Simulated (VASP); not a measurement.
A 71-atom supercell of AlN (wurtzite) holds Ti on the Al site with a neighbouring N vacancy in charge state +0. It is relaxed twice, once without spin polarisation (closed shell, 0 μB) and once spin-polarised with the total moment held at 2 μB. An open-shell singlet was not tried. Computed with PBE GGA, VASP's PBE PAW potentials (set 64) (plane waves; VASP). Run with PREC = Normal, LREAL = Auto, ISYM = 0, EDIFF = 1E-5, 400 eV cut-off, 1×1×1 Γ-centred mesh, Gaussian smearing of 0.050 eV, potentials Al N Ti.

The supercell is sampled at Γ alone, which is coarse: total energies, pressure and levels can be off, energies of defects by several tenths of an eV.

Q: Which spin state lies lower, and by how much?

A: The state with 2 μB lies lower, by 0.29 eV.

The cell is a supercell with a defect, built from AlN (wurtzite).
